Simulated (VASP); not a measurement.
Consider the following.

```
CELL_PARAMETERS angstrom
      4.49078     0.00000     0.00000
      0.00000     4.49078     0.00000
      0.00000     0.00000     4.49078
ATOMIC_POSITIONS crystal
  Cs 0.00000 0.00000 0.00000
  Cd 0.50000 0.50000 0.50000
  F  0.00000 0.50000 0.50000
  F  0.50000 0.00000 0.50000
  F  0.50000 0.50000 0.00000
```

These are r2SCAN meta-GGA, VASP's PBE PAW potentials (set 64) (plane waves; VASP) values and carry that method's errors. Settings: 520 eV cut-off, 6×6×6 Γ-centred mesh, tetrahedra with Blöchl corrections, potentials Cs_sv Cd F.

Unless said otherwise, spin-orbit coupling is left out, though it shifts the bands of the heavy elements here.

What does the run give for the energy per atom (σ→0), band gap (over mesh and band path) with the smallest direct gap where there is one?

The band gap (over mesh and band path) comes out as 4.08 eV, the smallest direct gap (over mesh and band path) is 5.25 eV and the energy per atom (σ→0) is -13.598 eV/atom.

The absolute energy has meaning only against runs of the same code, potentials and settings.

The structure comes from a computed database's CsCdF3 entry (Pm-3m); how it stands against other phases isn't given here. It was relaxed first.
